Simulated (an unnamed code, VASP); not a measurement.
**One calculation of CoH2Pd, two programs**

```xyz
4
Lattice="1.4004 2.4255 0.0000 -1.4004 2.4255 0.0000 0.0000 -1.6170 5.8672" Properties=species:S:1:pos:R:3 pbc="T T T"
Pd    0.0000    0.0000    0.0000
Co    0.0000    1.6170    2.9336
H     0.0000    0.0000    1.9740
H     0.0000    3.2340    3.8932
```

The cell was built by a generator and needn't be a form met in nature.

Alike in both runs: task relaxation of cell and atoms; functional PBE; k mesh 7 × 7 × 7; occupations fermi-dirac, width 0.0176 eV; no spin polarisation.

```csv
,VASP,unnamed code
version,VASP 6.6.1,unnamed code
potentials or method,"VASP PAW PBE potentials, release 64 (Pd, Co, H)",PAW plane waves
plane-wave cutoff (eV),600,420
valence electrons in the cell,21,37
```

|  | VASP | unnamed code | unnamed code less VASP |
| --- | --- | --- | --- |
| gap on the k mesh at the Fermi level, each at its own relaxed structure (eV) | none | none | - |
| relaxed volume (Å³/atom) | 8.06 | 8.06 | -0.005 |
| relaxed cell length with the largest relative difference (Å) | 5.138 | 5.125 | -0.0129 |
| energy change over the relaxation (meV/atom) | -171 | -170 | +1.2 |

A gap of «none» marks a metal or a gap that the smearing closes. The two sets of potentials don't hold the same shells in valence.

Caveats: the k mesh is coarse (spacing up to 0.37 Å⁻¹), so the values aren't converged; the volume moved by over 15 % (VASP). Spin polarisation is off, so any magnetic state and its effect on volume and gap are missing.

How long it took:

|  | VASP | unnamed code |
| --- | --- | --- |
| wall time | not given | 32 s |
| run on | 1 core | 1 thread |
| processor | AMD EPYC 9R45 (Zen 5) | Arm Neoverse V2 |
| launch command | `mpirun -np 1 vasp_std > vasp.out` | `dft run input.yaml --threads 1 --pin off --max-ram 2560MiB --backend cpu --events-out ev --progress --plain --runs-dir out` |

Each time is that of a single run on a shared host, so it is rough. The unnamed code's time covers its whole relaxation, of 11 steps. The unnamed code was a development build.
